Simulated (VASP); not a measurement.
# How precision settings and SCF threshold change a VASP run on VSb2, part 2 of 3

Aim: find what the precision settings and SCF threshold change for VSb2, and what they cost. The series runs use LDA. The start is a cell from a database of measured crystal structures.

VASP 6.6.1; LDA, spin-polarised from a ferromagnetic start; plane waves and PAW (V_sv, Sb).

Still holding for the runs below: The k-mesh is coarse for a metal.

So far. Step 3 (Precision settings: PREC = Medium): Against the first of the series the energy moves by +0.34 meV an atom and the pressure by -0.02 GPa, after 18 cycles in 24 s. Step 4 (Precision settings: PREC = Normal): Against the first of the series the energy moves by +0.41 meV an atom and the pressure by -0.03 GPa, after 18 cycles in 24 s.

### 5. Precision settings: PREC = Single

Contents of INCAR:

```
SYSTEM = VSb2
PREC = Single
ENCUT = 400
EDIFF = 1E-06
NELM = 100
ISMEAR = -1
SIGMA = 0.05
LREAL = .FALSE.
ALGO = Normal
GGA = CA
NBANDS = 35
ISPIN = 2
MAGMOM = 2 2 0 0 0 0
LASPH = .TRUE.
LMAXMIX = 4
LORBIT = 11
LWAVE = .FALSE.
LCHARG = .FALSE.
KPAR = 4
ISIF = 2
```

Contents of POSCAR:

```
VSb2
1.0
   -3.2769000000      3.2769000000      2.8183000000
    3.2769000000     -3.2769000000      2.8183000000
    3.2769000000      3.2769000000     -2.8183000000
V Sb
2 4
Direct
    0.2500000000      0.2500000000      0.0000000000
    0.7500000000      0.7500000000      0.0000000000
    0.6556800000      0.1556800000      0.8113600000
    0.1556800000      0.3443200000      0.5000000000
    0.3443200000      0.8443200000      0.1886400000
    0.8443200000      0.6556800000      0.5000000000
```

Contents of KPOINTS:

```
Automatic mesh
0
Gamma
5 5 5
0 0 0
```

The projector-augmented-wave data sets are V_sv and Sb (PBE family, release 64).

Started as:

```console
mpirun -np 4 vasp_std
```

The program printed:

```text
[... set-up lines as in an earlier step ...]
 entering main loop
       N       E                     dE             d eps       ncg     rms          rms(c)
DAV:   1     0.370785869475E+03    0.37079E+03   -0.20212E+04  2976   0.986E+02
DAV:   2    -0.199466683788E+02   -0.39073E+03   -0.37216E+03  2793   0.313E+02
DAV:   3    -0.416988704361E+02   -0.21752E+02   -0.20840E+02  3033   0.747E+01
DAV:   4    -0.422049042118E+02   -0.50603E+00   -0.50156E+00  3054   0.112E+01
[...]
DAV:  16    -0.399069340297E+02   -0.45698E-04   -0.64985E-05  2972   0.515E-02    0.161E-02
DAV:  17    -0.399069430536E+02   -0.90239E-05   -0.22795E-05  2920   0.262E-02    0.799E-03
DAV:  18    -0.399069440340E+02   -0.98042E-06   -0.18808E-06  1945   0.783E-03
   1 F= -.39906944E+02 E0= -.39884013E+02  d E =-.458620E-01  mag=     0.0015
```

Elapsed: 30 s, on 4 MPI ranks of Intel Xeon Platinum 8259CL at 2.50GHz (Skylake/Cascade Lake), shared host; peak memory 0.7 GiB; 1.9 min of CPU time.

From OUTCAR (step 5):

```text
  Total       -3.9656496     -3.9656496     -4.7883496      0.0000000      0.0000000      0.0000000
  in kB      -52.4869495    -52.4869495    -63.3757112      0.0000000      0.0000000      0.0000000
  external PRESSURE =     -56.1165367 kB  Pullay stress =       0.0000000 kB

 POSITION                                       TOTAL-FORCE (eV/Angst)
 -----------------------------------------------------------------------------------
      0.00000      0.00000      1.40915        -0.000000     -0.000000      0.000000
      0.00000      0.00000      4.22745        -0.000000     -0.000000      0.000000
      1.02030      4.29720     -0.00000         0.148219      0.148219     -0.000000
      2.25660      1.02030      0.00000        -0.148219      0.148219     -0.000000
      2.25660     -1.02030      2.81830        -0.148219     -0.148219      0.000000
      1.02030      2.25660      2.81830         0.148219     -0.148219     -0.000000
 -----------------------------------------------------------------------------------
    total drift:                                0.000000     -0.000000      0.000000

  FREE ENERGIE OF THE ION-ELECTRON SYSTEM (eV)
  ---------------------------------------------------
  free  energy   TOTEN  =       -39.9069440340 eV

  energy  without entropy=      -39.8610820690  energy(sigma->0) =      -39.88401305

[... 3 parts as in an earlier step ...]

[... 1 further part left out ...]
[key lines of the parts left out:]
E-fermi :  10.1147
```

Against the first of the series the energy moves by +0.48 meV an atom and the pressure by -0.01 GPa, after 18 cycles in 30 s.

### 6. Precision settings: PREC = Accurate

INCAR, as its differences from that of step 5:

```diff
@@ -1,3 +1,3 @@
 SYSTEM = VSb2
-PREC = Single
+PREC = Accurate
 ENCUT = 400
```

POSCAR is that of step 5.

KPOINTS is that of step 5.

Started as:

```console
mpirun -np 4 vasp_std
```

The program printed:

```text
[... set-up lines as in an earlier step ...]
 entering main loop
       N       E                     dE             d eps       ncg     rms          rms(c)
DAV:   1     0.370785724540E+03    0.37079E+03   -0.20212E+04  2976   0.986E+02
DAV:   2    -0.199469844319E+02   -0.39073E+03   -0.37216E+03  2793   0.313E+02
DAV:   3    -0.416991550484E+02   -0.21752E+02   -0.20840E+02  3033   0.747E+01
DAV:   4    -0.422051875502E+02   -0.50603E+00   -0.50156E+00  3054   0.112E+01
[...]
DAV:  16    -0.399072971670E+02   -0.45705E-04   -0.64983E-05  2972   0.515E-02    0.162E-02
DAV:  17    -0.399073062096E+02   -0.90426E-05   -0.22844E-05  2928   0.263E-02    0.799E-03
DAV:  18    -0.399073071924E+02   -0.98281E-06   -0.18793E-06  1945   0.779E-03
   1 F= -.39907307E+02 E0= -.39884378E+02  d E =-.458589E-01  mag=     0.0015
```

It took 35 s on 4 MPI ranks; peak memory 0.92 GiB; 2.2 min of CPU time.

From OUTCAR (step 6):

```text
  Total       -3.9781676     -3.9781676     -4.7927753      0.0000000      0.0000000      0.0000000
  in kB      -52.6526299    -52.6526299    -63.4342869      0.0000000      0.0000000      0.0000000
  external PRESSURE =     -56.2465155 kB  Pullay stress =       0.0000000 kB

 POSITION                                       TOTAL-FORCE (eV/Angst)
 -----------------------------------------------------------------------------------
      0.00000      0.00000      1.40915        -0.000000      0.000000      0.000000
      0.00000      0.00000      4.22745        -0.000000      0.000000      0.000000
      1.02030      4.29720     -0.00000         0.148008      0.148008     -0.000000
      2.25660      1.02030      0.00000        -0.148008      0.148008      0.000000
      2.25660     -1.02030      2.81830        -0.148008     -0.148008      0.000000
      1.02030      2.25660      2.81830         0.148008     -0.148008      0.000000
 -----------------------------------------------------------------------------------
    total drift:                                0.000000     -0.000000      0.000000

  FREE ENERGIE OF THE ION-ELECTRON SYSTEM (eV)
  ---------------------------------------------------
  free  energy   TOTEN  =       -39.9073071924 eV

  energy  without entropy=      -39.8614483349  energy(sigma->0) =      -39.88437776

[... 3 parts as in an earlier step ...]

[... 1 further part left out ...]
[key lines of the parts left out:]
E-fermi :  10.1147
```

Against the first of the series the energy moves by +0.42 meV an atom and the pressure by -0.03 GPa, after 18 cycles in 35 s.

### 7. Precision settings: LREAL = Auto

INCAR, as its differences from that of step 6:

```diff
@@ -7,3 +7,3 @@
 SIGMA = 0.05
-LREAL = .FALSE.
+LREAL = Auto
 ALGO = Normal
```

POSCAR is that of step 6.

KPOINTS is that of step 6.

Started as:

```console
mpirun -np 4 vasp_std
```

The program printed:

```text
[banner, memory and clock lines left out]
running    4 mpi-ranks, on    1 nodes
[...]
|                                                                             |
|               ----> ADVICE to this user running VASP <----                  |
|                                                                             |
|     You have a (more or less) 'small supercell' and for smaller cells       |
|     it is recommended to use the reciprocal-space projection scheme!        |
|     The real-space optimization is not efficient for small cells and it     |
|     is also less accurate ...                                               |
|     Therefore, set LREAL=.FALSE. in the INCAR file.                         |
|                                                                             |

 [... a notice as in an earlier step ...]

 LDA part: xc-table for (Slater(with rela. corr.)+CA(PZ))
 , standard interpolation
 POSCAR, INCAR and KPOINTS ok, starting setup
[...]
entering main loop
       N       E                     dE             d eps       ncg     rms          rms(c)
DAV:   1     0.370786889274E+03    0.37079E+03   -0.20212E+04  2976   0.986E+02
DAV:   2    -0.199489256381E+02   -0.39074E+03   -0.37216E+03  2793   0.313E+02
DAV:   3    -0.417006162998E+02   -0.21752E+02   -0.20839E+02  3033   0.747E+01
DAV:   4    -0.422066505831E+02   -0.50603E+00   -0.50156E+00  3054   0.112E+01
[...]
DAV:  16    -0.399087899997E+02   -0.45744E-04   -0.65047E-05  2972   0.515E-02    0.162E-02
DAV:  17    -0.399087990480E+02   -0.90482E-05   -0.22860E-05  2928   0.263E-02    0.799E-03
DAV:  18    -0.399088000334E+02   -0.98541E-06   -0.18808E-06  1945   0.779E-03
   1 F= -.39908800E+02 E0= -.39885870E+02  d E =-.458594E-01  mag=     0.0015
```

The job ended after 56 s (4 MPI ranks; peak memory 0.89 GiB; 3.6 min of CPU time).

From OUTCAR (step 7):

```text
  Total       -3.9915159     -3.9915159     -4.8186265      0.0000000     -0.0000000      0.0000000
  in kB      -52.8293003    -52.8293003    -63.7764383      0.0000000     -0.0000000      0.0000000
  external PRESSURE =     -56.4783463 kB  Pullay stress =       0.0000000 kB

 POSITION                                       TOTAL-FORCE (eV/Angst)
 -----------------------------------------------------------------------------------
      0.00000      0.00000      1.40915         0.000000      0.000000      0.000000
      0.00000      0.00000      4.22745         0.000000      0.000000      0.000000
      1.02030      4.29720     -0.00000         0.148920      0.148920      0.000000
      2.25660      1.02030      0.00000        -0.148920      0.148920      0.000000
      2.25660     -1.02030      2.81830        -0.148920     -0.148920     -0.000000
      1.02030      2.25660      2.81830         0.148920     -0.148920      0.000000
 -----------------------------------------------------------------------------------
    total drift:                                0.000000     -0.000000      0.000000

  FREE ENERGIE OF THE ION-ELECTRON SYSTEM (eV)
  ---------------------------------------------------
  free  energy   TOTEN  =       -39.9088000334 eV

  energy  without entropy=      -39.8629406739  energy(sigma->0) =      -39.88587035

[... 3 parts as in an earlier step ...]

[... 1 further part left out ...]
[key lines of the parts left out:]
E-fermi :  10.1147
```

Against PREC = Accurate, on which this run builds, the energy moves by -0.25 meV an atom and the pressure by -0.02 GPa, after 18 cycles in 56 s.

### 8. Precision settings: ADDGRID on

INCAR, as its differences from that of step 7:

```diff
@@ -7,3 +7,3 @@
 SIGMA = 0.05
-LREAL = Auto
+LREAL = .FALSE.
 ALGO = Normal
@@ -20 +20,2 @@
 ISIF = 2
+ADDGRID = .TRUE.
```

POSCAR is that of step 7.

KPOINTS is that of step 7.

Started as:

```console
mpirun -np 4 vasp_std
```

The program printed:

```text
[... set-up lines as in an earlier step ...]
 entering main loop
       N       E                     dE             d eps       ncg     rms          rms(c)
DAV:   1     0.370785701768E+03    0.37079E+03   -0.20212E+04  2976   0.986E+02
DAV:   2    -0.199469983375E+02   -0.39073E+03   -0.37216E+03  2793   0.313E+02
DAV:   3    -0.416991681170E+02   -0.21752E+02   -0.20840E+02  3033   0.747E+01
DAV:   4    -0.422052005747E+02   -0.50603E+00   -0.50156E+00  3054   0.112E+01
[...]
DAV:  16    -0.399073104750E+02   -0.45703E-04   -0.64984E-05  2972   0.515E-02    0.162E-02
DAV:  17    -0.399073195182E+02   -0.90432E-05   -0.22844E-05  2928   0.263E-02    0.800E-03
DAV:  18    -0.399073205018E+02   -0.98353E-06   -0.18792E-06  1945   0.779E-03
   1 F= -.39907321E+02 E0= -.39884391E+02  d E =-.458589E-01  mag=     0.0015
```

Wall time 70 s (4 MPI ranks); peak memory 1.3 GiB; 4.6 min of CPU time.

From OUTCAR (step 8):

```text
  Total       -3.9792930     -3.9792930     -4.7932464      0.0000000     -0.0000000      0.0000000
  in kB      -52.6675258    -52.6675258    -63.4405215      0.0000000     -0.0000000      0.0000000
  external PRESSURE =     -56.2585243 kB  Pullay stress =       0.0000000 kB

 POSITION                                       TOTAL-FORCE (eV/Angst)
 -----------------------------------------------------------------------------------
      0.00000      0.00000      1.40915         0.000000      0.000000     -0.000000
      0.00000      0.00000      4.22745         0.000000      0.000000     -0.000000
      1.02030      4.29720     -0.00000         0.148024      0.148024     -0.000000
      2.25660      1.02030      0.00000        -0.148024      0.148024     -0.000000
      2.25660     -1.02030      2.81830        -0.148024     -0.148024      0.000000
      1.02030      2.25660      2.81830         0.148024     -0.148024     -0.000000
 -----------------------------------------------------------------------------------
    total drift:                                0.000000     -0.000000      0.000000

  FREE ENERGIE OF THE ION-ELECTRON SYSTEM (eV)
  ---------------------------------------------------
  free  energy   TOTEN  =       -39.9073205018 eV

  energy  without entropy=      -39.8614615834  energy(sigma->0) =      -39.88439104

[... 3 parts as in an earlier step ...]

[... 1 further part left out ...]
[key lines of the parts left out:]
E-fermi :  10.1147
```

Against PREC = Accurate, on which this run builds, the energy stays within 0.01 meV an atom and the pressure within 0.01 GPa, after 18 cycles in 70 s.

### 9. Precision settings: LASPH off

INCAR, as its differences from that of step 8:

```diff
@@ -13,3 +13,3 @@
 MAGMOM = 2 2 0 0 0 0
-LASPH = .TRUE.
+LASPH = .FALSE.
 LMAXMIX = 4
@@ -20,2 +20 @@
 ISIF = 2
-ADDGRID = .TRUE.
```

POSCAR is that of step 8.

KPOINTS is that of step 8.

Started as:

```console
mpirun -np 4 vasp_std
```

The program printed:

```text
[... set-up lines as in an earlier step ...]
 entering main loop
       N       E                     dE             d eps       ncg     rms          rms(c)
[... 2 cycles as in an earlier step ...]
DAV:   3    -0.416991550501E+02   -0.21752E+02   -0.20840E+02  3033   0.747E+01
DAV:   4    -0.422051875516E+02   -0.50603E+00   -0.50156E+00  3054   0.112E+01
DAV:   5    -0.422118132309E+02   -0.66257E-02   -0.66222E-02  2926   0.151E+00    0.258E+01
DAV:   6    -0.459743936357E+02   -0.37626E+01   -0.30257E+01  2863   0.419E+01    0.227E+01
[...]
DAV:  16    -0.399073326753E+02   -0.45838E-04   -0.65186E-05  2972   0.516E-02    0.162E-02
DAV:  17    -0.399073417636E+02   -0.90883E-05   -0.22966E-05  2928   0.264E-02    0.800E-03
DAV:  18    -0.399073427524E+02   -0.98877E-06   -0.18958E-06  1945   0.782E-03
   1 F= -.39907343E+02 E0= -.39884413E+02  d E =-.458594E-01  mag=     0.0015
```

The job ended after 34 s (4 MPI ranks; peak memory 0.92 GiB).

OUTCAR, selected parts (step 9):

```text
  Total       -3.9780799     -3.9780799     -4.7928280      0.0000000     -0.0000000      0.0000000
  in kB      -52.6514693    -52.6514693    -63.4349839      0.0000000     -0.0000000      0.0000000
  external PRESSURE =     -56.2459742 kB  Pullay stress =       0.0000000 kB

 POSITION                                       TOTAL-FORCE (eV/Angst)
 -----------------------------------------------------------------------------------
      0.00000      0.00000      1.40915        -0.000000     -0.000000      0.000000
      0.00000      0.00000      4.22745         0.000000     -0.000000      0.000000
      1.02030      4.29720     -0.00000         0.147980      0.147980      0.000000
      2.25660      1.02030      0.00000        -0.147980      0.147980     -0.000000
      2.25660     -1.02030      2.81830        -0.147980     -0.147980     -0.000000
      1.02030      2.25660      2.81830         0.147980     -0.147980      0.000000
 -----------------------------------------------------------------------------------
    total drift:                                0.000000     -0.000000      0.000000

  FREE ENERGIE OF THE ION-ELECTRON SYSTEM (eV)
  ---------------------------------------------------
  free  energy   TOTEN  =       -39.9073427524 eV

  energy  without entropy=      -39.8614833057  energy(sigma->0) =      -39.88441303

[... 3 parts as in an earlier step ...]

[... 1 further part left out ...]
[key lines of the parts left out:]
E-fermi :  10.1147
```

Against PREC = Accurate, on which this run builds, the energy moves by -0.01 meV an atom while the pressure stays within 0.01 GPa, after 18 cycles in 34 s.

### 10. The precision settings series as a table

This step: convergence of LDA results with the precision; plane waves and PAW (VASP 6.6.1).

This step runs nothing: it gathers the runs above.

Differences are taken from the run with PREC = Normal. Results of the series, by row:

```tsv
setting	status	energy less the reference (meV/atom)	pressure (GPa)	largest force difference (meV/Å)	moment (μB)	SCF cycles	wall time (s)
PREC = Low	converged	-0.4095	-5.598	0.876	0.0015	18	23
PREC = Medium	converged	-0.07093	-5.62	0.018	0.0015	18	24
PREC = Normal	converged	0	-5.631	0	0.0015	18	24
PREC = Single	converged	0.07039	-5.612	0.212	0.0015	18	30
PREC = Accurate	converged	0.00961	-5.625	0.001	0.0015	18	35
LREAL = Auto	converged	-0.2392	-5.648	0.913	0.0015	18	56
ADDGRID = .TRUE.	converged	0.007397	-5.626	0.017	0.0015	18	70
LASPH = .FALSE.	converged	0.003732	-5.625	0.027	0.0015	18	34
```

[end of part 2 of 3]

[Lines on the potential files, build, host, timing and source positions are cut from VASP's logs without a mark.]

[Logs are printed without paths, hosts, clocks, repeated set-up lines and the standing remarks that a program may print on its own settings, such as how far it seeks lower states.]

[Hosts, paths, dates, database ids (printed as entryN), source tags and the programs' standing remarks are cut or masked in the printed files.]

[A measured line is paired with the nearest computed mode of its activity, which favours agreement.]

[In band tables of VASP the shares of atoms and orbitals are scaled to a sum of 1 inside the atoms' spheres.]
